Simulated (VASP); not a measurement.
Write the native input for VASP 6.6.1 that does the following.

* Task: single point
* Functional: LDA
* Potentials or basis: VASP PAW LDA potentials, release 64 (Ru_pv, F)
* Cutoff: 520 eV
* k mesh: 7 × 7 × 7
* Occupations: gaussian, width 0.05 eV
* Spin: collinear spin, ferromagnetic start
* Starting moments: [1.0, 0.0, 0.0] μB
* Fixed moment: 0 μB
* Hubbard terms: Ru d U = 6 eV
* Further INCAR settings: ALGO = Normal; EDIFF = 1e-07; NBANDS = 25

The structure of RuF2 lies in POSCAR:

```
RuF2
1.0
    0.0000000000      2.4087449400      2.4087449400
    2.4087449400      0.0000000000      2.4087449400
    2.4087449400      2.4087449400      0.0000000000
Ru F
1 2
Direct
    0.0000000000      0.0000000000      0.0000000000
    0.2500000000      0.2500000000      0.2500000000
    0.7500000000      0.7500000000      0.7500000000
```

The cell comes from a database or a generator and needn't be the stable form of this composition.

The input as run:

INCAR

```
SYSTEM = RuF2
  PREC = Accurate
  ENCUT = 520
  EDIFF = 1E-7
  ISMEAR = 0
  SIGMA = 0.05
  LREAL = .False.
  LASPH = .True.
  NELM = 100
  ALGO = Normal
  ISIF = 2
  LWAVE = .False.
  LCHARG = .True.
  ISPIN = 2
  MAGMOM = 1 0 0
  LORBIT = 11
  NUPDOWN = 0
  LMAXMIX = 4
  LDAU = .True.
  LDAUTYPE = 2
  LDAUL = 2 -1
  LDAUU = 6 0
  LDAUJ = 0 0
  LDAUPRINT = 1
  GGA = CA
  LELF = .True.
  LVHAR = .True.
  NBANDS = 25
```

KPOINTS

```
Automatic mesh
0
Gamma
  7 7 7
  0 0 0
```

Potentials or basis: VASP PAW LDA potentials, release 64 (Ru_pv, F).

Command:

```console
$ cat potpaw_LDA.64/Ru_pv/POTCAR potpaw_LDA.64/F/POTCAR > POTCAR
$ mpirun -np 1 vasp_std > vasp.out
```

Results of the run:

* Pressure: 45.6 GPa
* Net moment: 0.00 μB per cell
* Valence electrons inside the program's atomic spheres: Ru 12.60; F 6.10

Caveat: the pressure on the cell as given is tens of GPa; the total moment is fixed, so each spin has its own Fermi level.

Run time: 72 s on 1 thread of Intel(R) Xeon(R) Platinum 8259CL CPU @ 2.50GHz (Skylake/Cascade Lake), on a shared host, peak memory 0.16 GiB.
